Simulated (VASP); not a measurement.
A convergence study with VASP on MnCo (space group Pm-3m): one setting is varied, all else stays as given below, so the limit is that of these other settings. Each run relaxes cell and ions from the cell shown. The basis is that of the starting cell, so low cut-offs carry a Pulay error.

```
CELL_PARAMETERS angstrom
      2.85360     0.00000     0.00000
      0.00000     2.85360     0.00000
      0.00000     0.00000     2.85360
ATOMIC_POSITIONS crystal
  Mn 0.00000 0.00000 0.00000
  Co 0.50000 0.50000 0.50000
```

Level of theory: PBEsol GGA, VASP's PBE PAW potentials (set 64) (plane waves; VASP). The tightest run used: 700 eV cut-off, 10×10×10 Γ-centred mesh, first-order Methfessel-Paxton smearing of 0.10 eV, potentials Mn_pv Co.

Other spin orders were not tried in this run.

Problem. The settings run are ENCUT = 250; ENCUT = 300; ENCUT = 350; ENCUT = 400; ENCUT = 450; ENCUT = 500; ENCUT = 550; ENCUT = 600; ENCUT = 650; ENCUT = 700. From which on does the relaxed volume stay within 0.02 Å³/atom of the tightest run?

Solution. From ENCUT = 450 on: it is off by 0.015 there and by no more than 0.02 in any finer run, while ENCUT = 400 is off by 0.048. The run at ENCUT = 250 lost its moment, so its volume is that of a non-magnetic state and its large difference isn't a plain basis-set error. ENCUT = 300 comes within the limit only by chance, as the next two runs leave it again.
```json
[
 {"setting": "ENCUT = 250", "relaxed volume (Å³/atom)": "10.068", "E (eV/atom)": "-8.4408", "moment (μB)": "0.000", "plane waves": "228", "difference judged (Å³/atom)": "1.025"},
 {"setting": "ENCUT = 300", "relaxed volume (Å³/atom)": "11.077", "E (eV/atom)": "-8.7042", "moment (μB)": "4.010", "plane waves": "292", "difference judged (Å³/atom)": "0.015"},
 {"setting": "ENCUT = 350", "relaxed volume (Å³/atom)": "11.049", "E (eV/atom)": "-8.7018", "moment (μB)": "4.010", "plane waves": "360", "difference judged (Å³/atom)": "0.044"},
 {"setting": "ENCUT = 400", "relaxed volume (Å³/atom)": "11.045", "E (eV/atom)": "-8.6968", "moment (μB)": "4.010", "plane waves": "441", "difference judged (Å³/atom)": "0.048"},
 {"setting": "ENCUT = 450", "relaxed volume (Å³/atom)": "11.077", "E (eV/atom)": "-8.6937", "moment (μB)": "4.012", "plane waves": "518", "difference judged (Å³/atom)": "0.015"},
 {"setting": "ENCUT = 500", "relaxed volume (Å³/atom)": "11.094", "E (eV/atom)": "-8.6928", "moment (μB)": "4.013", "plane waves": "624", "difference judged (Å³/atom)": "0.001"},
 {"setting": "ENCUT = 550", "relaxed volume (Å³/atom)": "11.093", "E (eV/atom)": "-8.6927", "moment (μB)": "4.013", "plane waves": "697", "difference judged (Å³/atom)": "0.000"},
 {"setting": "ENCUT = 600", "relaxed volume (Å³/atom)": "11.089", "E (eV/atom)": "-8.6928", "moment (μB)": "4.013", "plane waves": "804", "difference judged (Å³/atom)": "0.003"},
 {"setting": "ENCUT = 650", "relaxed volume (Å³/atom)": "11.090", "E (eV/atom)": "-8.6929", "moment (μB)": "4.013", "plane waves": "912", "difference judged (Å³/atom)": "0.003"},
 {"setting": "ENCUT = 700", "relaxed volume (Å³/atom)": "11.093", "E (eV/atom)": "-8.6929", "moment (μB)": "4.013", "plane waves": "996", "difference judged (Å³/atom)": "0.000"}
]
```

The structure comes from a computed database's MnCo entry (Pm-3m); how it stands against other phases isn't given here.
